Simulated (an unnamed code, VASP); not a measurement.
# HPt8 (H/Pt(111)) in two plane-wave programs, part 2 of 3

One calculation is typed for both programs; each brings its own data sets. How far apart do they land? Of the first pair: The structure shown is the start of the unnamed-code relaxation below; VASP solves that cell, so the two are compared at the walk's first step.

VASP 6.6.1 and the unnamed code.

So far: Set-up; the unnamed code: relaxation, PBE.

## Step 3: VASP: single point, PBE, start cell, pair 1

Level of this step: PBE; plane waves and PAW (Pt, H) (VASP).

The same cell, functional, mesh and smearing now go to VASP, with its own data sets.

Lines of VASP's logs that name or quote its potential files are left out.

INCAR

```
SYSTEM = HPt8
PREC = Accurate
ENCUT = 400
EDIFF = 1E-06
NELM = 120
ISMEAR = -1
SIGMA = 0.1
LREAL = .FALSE.
ALGO = Normal
GGA = PE
NBANDS = 100
LASPH = .TRUE.
LORBIT = 11
LWAVE = .FALSE.
LCHARG = .FALSE.
ISIF = 2
LDIPOL = .TRUE.
IDIPOL = 3
DIPOL = 0.5 0.5 0.506
LVHAR = .TRUE.
GGA_COMPAT = .FALSE.
NELMDL = -8
KPAR = 4
```

POSCAR

```
HPt8
1.0
    5.5437171645      0.0000000001      0.0000000000
    2.7718585822      4.8009998959      0.0000000000
    0.0000000000      0.0000000000     25.5361101358
Pt H
16 2
Direct
    0.9999999852      0.0000000000      0.3524420890
    0.1666666153      0.1666667397      0.4410700353
    0.3333333496      0.3333332711      0.5314032924
    0.9999999852      0.0000000000      0.6228627976
    0.9999999798      0.5000000108      0.3524420890
    0.1666666099      0.6666667506      0.4410700353
    0.3333333442      0.8333332820      0.5314032924
    0.9999999798      0.5000000108      0.6228627976
    0.4999999852      0.0000000000      0.3524420890
    0.6666666153      0.1666667397      0.4410700353
    0.8333333496      0.3333332711      0.5314032924
    0.4999999852      0.0000000000      0.6228627976
    0.4999999798      0.5000000108      0.3524420890
    0.6666666099      0.6666667506      0.4410700353
    0.8333333442      0.8333332820      0.5314032924
    0.4999999798      0.5000000108      0.6228627976
    0.1666666153      0.1666667397      0.6475579057
    0.6666666153      0.1666667397      0.6475579057
```

KPOINTS

```
Automatic mesh
0
Gamma
6 6 1
0 0 0
```

The projector-augmented-wave data sets are Pt and H (PBE family, release 64).

On the command line:

```console
$ mpirun -np 4 vasp_std
```

Numbers of over 12 decimals in the logs are rounded to 6 here.

Log:

```text
[banner, memory and clock lines left out]
running    4 mpi-ranks, on    1 nodes
 distrk:  each k-point on    1 cores,    4 groups
 distr:  one band on    1 cores,    1 groups

 POSCAR found type information on POSCAR PtH
 POSCAR found :  2 types and      18 ions
|                                                                             |
|               ----> ADVICE to this user running VASP <----                  |
|                                                                             |
|     You have a (more or less) 'large supercell' and for larger cells it     |
|     might be more efficient to use real-space projection operators.         |
|     Therefore, try LREAL= Auto in the INCAR file.                           |
|     Mind: For very accurate calculation, you might also keep the            |
|     reciprocal projection scheme (i.e. LREAL=.FALSE.).                      |
|                                                                             |

 LDA part: xc-table for (Slater+PW92), standard interpolation
 POSCAR, INCAR and KPOINTS ok, starting setup
 FFT: planning ... GRIDC
 FFT: planning ... GRID_SOFT
 FFT: planning ... GRID
 WAVECAR not read
 entering main loop
       N       E                     dE             d eps       ncg     rms          rms(c)
DAV:   1     0.999845911732E+03    0.99985E+03   -0.62512E+04  2600   0.113E+03
DAV:   2    -0.351762335112E+02   -0.10350E+04   -0.94985E+03  3160   0.260E+02
DAV:   3    -0.104480555922E+03   -0.69304E+02   -0.63516E+02  3032   0.636E+01
DAV:   4    -0.106786570068E+03   -0.23060E+01   -0.22640E+01  3292   0.114E+01
DAV:   5    -0.106845975691E+03   -0.59406E-01   -0.59287E-01  3228   0.185E+00
DAV:   6    -0.106848187411E+03   -0.22117E-02   -0.22109E-02  3432   0.350E-01
DAV:   7    -0.106848270168E+03   -0.82757E-04   -0.82747E-04  3260   0.632E-02
DAV:   8    -0.106848274058E+03   -0.38898E-05   -0.38888E-05  3120   0.128E-02    0.472E+01
DAV:   9    -0.105436112814E+03    0.14122E+01   -0.21953E+01  2876   0.218E+01    0.363E+01
DAV:  10    -0.217297766654E+03   -0.11186E+03   -0.19649E+02  4076   0.106E+02    0.960E+01
DAV:  11    -0.136508243269E+03    0.80790E+02   -0.27588E+02  3500   0.446E+01    0.540E+01
DAV:  12    -0.143657388326E+03   -0.71491E+01   -0.64756E+01  3256   0.374E+01    0.519E+01
DAV:  13    -0.138016052241E+03    0.56413E+01   -0.23451E+01  3168   0.187E+01    0.392E+01
DAV:  14    -0.103220179378E+03    0.34796E+02   -0.55552E+01  3532   0.343E+01    0.125E+01
[...]
DAV:  39    -0.100406878188E+03   -0.38259E-04   -0.92730E-06  3068   0.867E-03    0.152E-02
DAV:  40    -0.100406934273E+03   -0.56085E-04   -0.37414E-06  2280   0.665E-03    0.129E-02
DAV:  41    -0.100406974174E+03   -0.39901E-04   -0.55725E-06  2584   0.752E-03    0.431E-03
DAV:  42    -0.100406990468E+03   -0.16294E-04   -0.92216E-07  1948   0.214E-03    0.411E-03
DAV:  43    -0.100406998213E+03   -0.77447E-05   -0.77717E-07  2028   0.178E-03    0.352E-03
DAV:  44    -0.100407007286E+03   -0.90732E-05   -0.51649E-07  1804   0.219E-03    0.271E-03
DAV:  45    -0.100407008742E+03   -0.14566E-05   -0.11189E-07  1680   0.824E-04    0.199E-03
DAV:  46    -0.100407009664E+03   -0.92111E-06   -0.78640E-08  1636   0.877E-04
   1 F= -.10040701E+03 E0= -.99992643E+02  d E =-.828734E+00
```

Hardware: 4 MPI ranks of Intel Xeon Platinum 8375C at 2.90GHz (Ice Lake), shared host.

OUTCAR, selected parts (step 3):

```text
ion  position               nearest neighbor table
   1  1.000  0.000  0.352-   6 2.77  13 2.77   5 2.77   9 2.77   9 2.77  13 2.77   5 2.77   2 2.77
                            10 2.77
   2  0.167  0.167  0.441-   5 2.77   6 2.77  14 2.77  10 2.77  10 2.77  14 2.77   6 2.77   1 2.77
                             9 2.77  11 2.81   3 2.81   7 2.81
   3  0.333  0.333  0.531-   7 2.77  15 2.77  11 2.77  11 2.77  15 2.77   7 2.77  10 2.81   2 2.81
                             6 2.81  12 2.83   8 2.83  16 2.83
   4  1.000  0.000  0.623-  17 1.72  18 1.72  16 2.77   8 2.77  12 2.77  12 2.77  16 2.77   8 2.77
                            11 2.83   7 2.83  15 2.83
   5  1.000  0.500  0.352-   2 2.77   9 2.77   1 2.77  13 2.77  13 2.77   9 2.77   1 2.77  14 2.77
                             6 2.77
   6  0.167  0.667  0.441-   1 2.77   2 2.77  10 2.77  14 2.77  14 2.77  10 2.77   2 2.77  13 2.77
                             5 2.77  15 2.81   7 2.81   3 2.81
   7  0.333  0.833  0.531-   3 2.77  11 2.77  15 2.77  15 2.77  11 2.77   3 2.77  14 2.81   6 2.81
                             2 2.81  16 2.83   4 2.83  12 2.83
   8  1.000  0.500  0.623-  17 1.72  12 2.77   4 2.77  16 2.77  16 2.77  12 2.77   4 2.77  15 2.83
                             3 2.83  11 2.83
   9  0.500  0.000  0.352-  14 2.77   5 2.77  13 2.77   1 2.77   1 2.77   5 2.77  13 2.77  10 2.77
                             2 2.77
  10  0.667  0.167  0.441-  13 2.77  14 2.77   6 2.77   2 2.77   2 2.77   6 2.77  14 2.77   9 2.77
                             1 2.77   3 2.81  11 2.81  15 2.81
  11  0.833  0.333  0.531-  15 2.77   7 2.77   3 2.77   3 2.77   7 2.77  15 2.77   2 2.81  10 2.81
                            14 2.81   4 2.83  16 2.83   8 2.83
  12  0.500  0.000  0.623-  18 1.72  17 1.72   8 2.77  16 2.77   4 2.77   4 2.77   8 2.77  16 2.77
                             3 2.83  15 2.83   7 2.83
  13  0.500  0.500  0.352-  10 2.77   1 2.77   9 2.77   5 2.77   5 2.77   1 2.77   9 2.77   6 2.77
                            14 2.77
  14  0.667  0.667  0.441-   9 2.77  10 2.77   2 2.77   6 2.77   6 2.77   2 2.77  10 2.77   5 2.77
                            13 2.77   7 2.81  15 2.81  11 2.81
  15  0.833  0.833  0.531-  11 2.77   3 2.77   7 2.77   7 2.77   3 2.77  11 2.77   6 2.81  14 2.81
                            10 2.81   8 2.83  12 2.83   4 2.83
  16  0.500  0.500  0.623-  18 1.72   4 2.77  12 2.77   8 2.77   8 2.77   4 2.77  12 2.77   7 2.83
                            11 2.83   3 2.83
  17  0.167  0.167  0.648-   8 1.72   4 1.72  12 1.72
  18  0.667  0.167  0.648-  16 1.72  12 1.72   4 1.72

  LATTYP: Found a hexagonal cell.
 ALAT       =     5.5437171645
 C/A-ratio  =     4.6063154699

 Subroutine GETGRP returns: Found  2 space group operations
 (whereof  2 operations were pure point group operations)

The static configuration has the point symmetry C_1h.

 Found     13 irreducible k-points:

   k-points           NKPTS =     13   k-points in BZ     NKDIM =     13   number of bands    NBANDS=    100

   dimension x,y,z NGX =    36 NGY =   36 NGZ =  168
   dimension x,y,z NGXF=    72 NGYF=   72 NGZF=  336

   ENCUT  =  400.0 eV  29.40 Ry    5.42 a.u.   9.04  9.04 41.64*2*pi/ulx,y,z

   NELECT =     162.0000    total number of electrons

 k-points in reciprocal lattice and weights: Automatic mesh
   0.00000000  0.00000000  0.00000000       0.028
   0.16666667  0.00000000  0.00000000       0.111
  -0.00000000  0.16666667  0.00000000       0.056
   0.33333333  0.00000000  0.00000000       0.111
   0.00000000  0.33333333  0.00000000       0.056
   0.50000000  0.00000000  0.00000000       0.056
   0.00000000  0.50000000  0.00000000       0.028
   0.33333333  0.16666667  0.00000000       0.056
   0.16666667  0.33333333  0.00000000       0.111
   0.50000000  0.16666667  0.00000000       0.111
   0.33333333  0.50000000  0.00000000       0.111
  -0.16666667  0.33333333  0.00000000       0.111
  -0.33333333  0.33333333  0.00000000       0.056

 dipolmoment           0.000000      0.000000     -0.025833 electrons x Angstroem

 average (electrostatic) potential at core
       1 -73.2635       2 -73.6849       3 -73.6088       4 -73.4991       5 -73.2583
       6 -73.6709       7 -73.5877       8 -73.2801       9 -73.2635      10 -73.6849
      11 -73.6088      12 -73.4991      13 -73.2583      14 -73.6709      15 -73.5877
      16 -73.2801      17 -38.0416      18 -38.0416

 E-fermi :   0.4386

 k-point     1 :       0.0000    0.0000    0.0000
  band No.  band energies     occupation
    ...
     68       0.2380      1.76274
     69       0.2522      1.73148
     70       0.2535      1.72840
     71       0.3532      1.40273
     72       0.3590      1.37801
     73       0.5962      0.34263
     74       0.6093      0.30704
     75       0.6105      0.30396
     76       0.6453      0.22462
     77       0.6851      0.15658
    ...

 k-point     2 :       0.1667    0.0000    0.0000
  band No.  band energies     occupation
    ...
     76       0.3133      1.55534
     77       0.3658      1.34865
     78       0.4320      1.03284
     79       0.4392      0.99691
     80       0.4561      0.91223
     81       0.5501      0.49351
     82       0.6155      0.29120
     83       0.7139      0.11975
     84       0.7330      0.09995
     85       0.7452      0.08901
    ...

 k-point     3 :      -0.0000    0.1667    0.0000
  band No.  band energies     occupation
    ...
     76       0.2945      1.61695
     77       0.3678      1.33970
     78       0.4378      1.00380
     79       0.4543      0.92163
     80       0.4658      0.86441
     81       0.5585      0.46305
     82       0.6498      0.21585
     83       0.7049      0.13032
     84       0.7156      0.11790
     85       0.7336      0.09945
    ...

  Total        2.5342522      2.4875988      9.0630093      0.0000000      0.0642770     -0.0000000
  in kB        5.9741058      5.8641277     21.3646363      0.0000000      0.1515229     -0.0000000
  external PRESSURE =      11.0676233 kB  Pullay stress =       0.0000000 kB

  energy-cutoff  :      400.00
  volume of cell :      679.65
      direct lattice vectors                 reciprocal lattice vectors
     5.543717165  0.000000000  0.000000000     0.180384383 -0.104144972  0.000000000
     2.771858582  4.800999896  0.000000000    -0.000000000  0.208289944  0.000000000
     0.000000000  0.000000000 25.536110136     0.000000000  0.000000000  0.039160232

 POSITION                                       TOTAL-FORCE (eV/Angst)
 -----------------------------------------------------------------------------------
      5.54372      0.00000      9.00000        -0.000000      0.007977     -0.449499
      1.38593      0.80017     11.26321        -0.000000      0.011874      0.433476
      2.77186      1.60033     13.56997        -0.000000      0.053089     -0.303865
      5.54372      0.00000     15.90549         0.000000     -1.585008     -0.490865
      6.92965      2.40050      9.00000         0.000000     -0.008472     -0.489815
      2.77186      3.20067     11.26321         0.000000     -0.007030      0.377109
      4.15779      4.00083     13.56997         0.000000     -0.055254     -0.157156
      6.92965      2.40050     15.90549        -0.000000      1.509618     -0.332282
      2.77186      0.00000      9.00000        -0.000000      0.007977     -0.449499
      4.15779      0.80017     11.26321        -0.000000      0.011874      0.433476
      5.54372      1.60033     13.56997        -0.000000      0.053089     -0.303865
      2.77186      0.00000     15.90549         0.000000     -1.585008     -0.490865
      4.15779      2.40050      9.00000         0.000000     -0.008472     -0.489815
      5.54372      3.20067     11.26321         0.000000     -0.007030      0.377109
      6.92965      4.00083     13.56997         0.000000     -0.055254     -0.157156
      4.15779      2.40050     15.90549        -0.000000      1.509618     -0.332282
      1.38593      0.80017     16.53611        -0.000000      0.073206      1.412895
      4.15779      0.80017     16.53611        -0.000000      0.073206      1.412895
 -----------------------------------------------------------------------------------
    total drift:                                0.000268     -0.000003      0.000716

  FREE ENERGIE OF THE ION-ELECTRON SYSTEM (eV)
  ---------------------------------------------------
  free  energy   TOTEN  =      -100.4070096635 eV

  energy  without entropy=      -99.5782757547  energy(sigma->0) =      -99.99264271

 vacuum level on the upper side and lower side of the slab         5.910         6.085

 total charge
# of ion       s       p       d       tot
------------------------------------------
    1        0.638   0.475   8.013   9.125
    2        0.626   0.592   8.035   9.252
    3        0.620   0.573   8.036   9.229
    4        0.643   0.596   8.150   9.390
    5        0.638   0.474   8.013   9.125
    6        0.625   0.591   8.038   9.254
    7        0.621   0.573   8.045   9.239
    8        0.634   0.523   8.097   9.254
    9        0.638   0.475   8.013   9.125
   10        0.626   0.592   8.035   9.252
   11        0.620   0.573   8.036   9.229
   12        0.643   0.596   8.150   9.390
   13        0.638   0.474   8.013   9.125
   14        0.625   0.591   8.038   9.254
   15        0.621   0.573   8.045   9.239
   16        0.634   0.523   8.097   9.254
   17        0.555   0.050   0.000   0.605
   18        0.555   0.050   0.000   0.605
--------------------------------------------------
tot         11.199   8.892 128.853 148.945

[... 3 further parts left out ...]
```

## Step 4: Side by side

Known differences besides the potentials themselves: the data sets hold 290 valence electrons in the unnamed code (on its default PAW (the set named soft_2) files) and 162 in VASP; the cutoff is 420 eV in the unnamed code and 400 eV in VASP. Total energies have different zeros and are not compared.

Forces on 7 of the 18 atoms, those with the largest forces and the largest differences (eV/Å; atoms numbered as in POSCAR):

```
atom        unnamed x, y, z           VASP x, y, z
 Pt4  0.000, -1.557, -0.451  0.000, -1.585, -0.491
 Pt5  0.000, -0.008, -0.512  0.000, -0.008, -0.490
 Pt8   0.000, 1.478, -0.303   0.000, 1.510, -0.332
Pt12  0.000, -1.557, -0.451  0.000, -1.585, -0.491
Pt16   0.000, 1.478, -0.303   0.000, 1.510, -0.332
 H17    0.000, 0.077, 1.381    0.000, 0.073, 1.413
 H18    0.000, 0.077, 1.381    0.000, 0.073, 1.413
```

The forces differ by 15 meV/Å r.m.s., which is 2.8 % of the r.m.s. force of 0.546 eV/Å (both taken over all components). Where the cell holds vacuum, a pressure given here is an average over it and none of the material.

## Step 5: unnamed code: relaxation, PBE

This run makes the geometry at which the two programs are then compared.

The structure compared here is the end of the unnamed-code relaxation.

This is the run of step 2 again, met here at its other cell.

## Step 6: VASP: single point, PBE, relaxed atoms in a fixed cell, pair 2

The same cell, functional, mesh and smearing now go to VASP, with its own data sets.

INCAR: that of step 3 with these lines changed.

```diff
@@ -18,3 +18,3 @@
 IDIPOL = 3
-DIPOL = 0.5 0.5 0.506
+DIPOL = 0.5 0.5 0.508
 LVHAR = .TRUE.
```

POSCAR

```
HPt8
1.0
    5.5437171645      0.0000000001      0.0000000000
    2.7718585822      4.8009998959      0.0000000000
    0.0000000000      0.0000000000     25.5361101358
Pt H
16 2
Direct
    1.0000000000      0.0000000000      0.3524420890
    0.1666666666      0.1666666667      0.4410700375
    0.3341271340      0.3317457320      0.5315771037
    0.0049496727      0.9901006546      0.6266262513
    1.0000000000      0.5000000000      0.3524420890
    0.1666666666      0.6666666667      0.4410700375
    0.3333792063      0.8332415873      0.5323807408
    0.9991326484      0.5017347031      0.6239189214
    0.5000000000      0.0000000000      0.3524420890
    0.6666666666      0.1666666667      0.4410700375
    0.8341271340      0.3317457320      0.5315771037
    0.5049496726      0.9901006546      0.6266262513
    0.5000000000      0.5000000000      0.3524420890
    0.6666666666      0.6666666667      0.4410700375
    0.8333792063      0.8332415873      0.5323807408
    0.4991326484      0.5017347031      0.6239189214
    0.1650502410      0.1698995179      0.6613076914
    0.6650502410      0.1698995179      0.6613076914
```

KPOINTS is that of step 3.

On the command line:

```console
$ mpirun -np 4 vasp_std
```

Log:

```text
[banner, memory and clock lines left out]
running    4 mpi-ranks, on    1 nodes
[...]
[... a notice as in an earlier step ...]

 LDA part: xc-table for (Slater+PW92), standard interpolation
 POSCAR, INCAR and KPOINTS ok, starting setup
[...]
entering main loop
       N       E                     dE             d eps       ncg     rms          rms(c)
DAV:   1     0.991866784319E+03    0.99187E+03   -0.62418E+04  2600   0.113E+03
DAV:   2    -0.353063607360E+02   -0.10272E+04   -0.94405E+03  3160   0.258E+02
DAV:   3    -0.104855383502E+03   -0.69549E+02   -0.63559E+02  3016   0.632E+01
DAV:   4    -0.107279587829E+03   -0.24242E+01   -0.23757E+01  3352   0.115E+01
[...]
DAV:  40    -0.100940527432E+03   -0.24885E-05   -0.31075E-07  1692   0.207E-03    0.112E-03
DAV:  41    -0.100940529243E+03   -0.18113E-05   -0.32109E-07  1816   0.129E-03    0.559E-04
DAV:  42    -0.100940530074E+03   -0.83101E-06   -0.99813E-08  1708   0.625E-04
   1 F= -.10094053E+03 E0= -.10052232E+03  d E =-.836426E+00
```

From OUTCAR (step 6):

```text
  Total       -4.7966824     -4.7989430      3.6048903     -0.0000000     -0.0823855      0.0000000
  in kB      -11.3074335    -11.3127626      8.4979688     -0.0000000     -0.1942111      0.0000000
  external PRESSURE =      -4.7074091 kB  Pullay stress =       0.0000000 kB

 POSITION                                       TOTAL-FORCE (eV/Angst)
 -----------------------------------------------------------------------------------
      0.00000      0.00000      9.00000        -0.000000      0.012586     -0.434554
      1.38593      0.80017     11.26321         0.000000     -0.013221      0.502100
      2.77186      1.59271     13.57441         0.000000     -0.000331      0.005429
      2.77186      4.75347     16.00160        -0.000000      0.000078     -0.017667
      1.38593      2.40050      9.00000         0.000000     -0.008171     -0.495436
      2.77186      3.20067     11.26321        -0.000000      0.015021      0.458648
      4.15779      4.00039     13.59493         0.000000     -0.002896      0.001008
      6.92965      2.40883     15.93246        -0.000000      0.006589     -0.026408
      2.77186      0.00000      9.00000        -0.000000      0.012586     -0.434554
      4.15779      0.80017     11.26321         0.000000     -0.013221      0.502100
      5.54372      1.59271     13.57441         0.000000     -0.000331      0.005429
      5.54372      4.75347     16.00160        -0.000000      0.000078     -0.017667
      4.15779      2.40050      9.00000         0.000000     -0.008171     -0.495436
      5.54372      3.20067     11.26321        -0.000000      0.015021      0.458648
[...]
-----------------------------------------------------------------------------------
    total drift:                                0.000000      0.000139      0.000182

  FREE ENERGIE OF THE ION-ELECTRON SYSTEM (eV)
  ---------------------------------------------------
  free  energy   TOTEN  =      -100.9405300741 eV

  energy  without entropy=     -100.1041042229  energy(sigma->0) =     -100.52231715

[... 2 parts as in an earlier step ...]

[... 1 further part left out ...]
[key lines of the parts left out:]
E-fermi :   0.4340
```

## Step 7: Side by side

What differs besides the data sets and the points named for the pairs above, as far as they apply: the data sets hold 290 valence electrons in the unnamed code (on its default PAW (the set named soft_2) files) and 162 in VASP. Total energies have different zeros and are not compared.

Both answers:

```csv
quantity,unnamed code,VASP,difference
"work function, lower of the two faces (eV)",5.45,5.46,-0.01
"work function, higher of the two faces (eV)",5.66,5.66,0.00
```

Forces on 10 of the 18 atoms, those with the largest forces and the largest differences (eV/Å; atoms numbered as in POSCAR):

| atom | unnamed code x, y, z | VASP x, y, z |
| --- | --- | --- |
| Pt2 | 0.000, -0.013, 0.507 | 0.000, -0.013, 0.502 |
| Pt5 | 0.000, -0.008, -0.518 | 0.000, -0.008, -0.495 |
| Pt6 | 0.000, 0.015, 0.463 | 0.000, 0.015, 0.459 |
| Pt8 | 0.000, -0.006, -0.004 | 0.000, 0.007, -0.026 |
| Pt9 | 0.000, 0.013, -0.456 | 0.000, 0.013, -0.435 |
| Pt10 | 0.000, -0.013, 0.507 | 0.000, -0.013, 0.502 |
| Pt12 | 0.000, 0.010, 0.004 | 0.000, 0.000, -0.018 |
| Pt13 | 0.000, -0.008, -0.518 | 0.000, -0.008, -0.495 |
| Pt14 | 0.000, 0.015, 0.463 | 0.000, 0.015, 0.459 |
| Pt16 | 0.000, -0.006, -0.004 | 0.000, 0.007, -0.026 |

The forces differ by 9.2 meV/Å r.m.s., which is 5.1 % of the r.m.s. force of 0.182 eV/Å (both taken over all components). Where the cell holds vacuum, a pressure given here is an average over it and none of the material.

(Continued in part 3 of 3.)

[Lines on the potential files, build, host, timing and source positions are cut from VASP's logs without a mark.]

[Logs are printed without paths, hosts, clocks, repeated set-up lines and the standing remarks that a program may print on its own settings, such as how far it seeks lower states.]

[Hosts, paths, dates, database ids (printed as entryN), source tags and the programs' standing remarks are cut or masked in the printed files.]

[VASP runs that did not converge can be left out without a line of their own.]
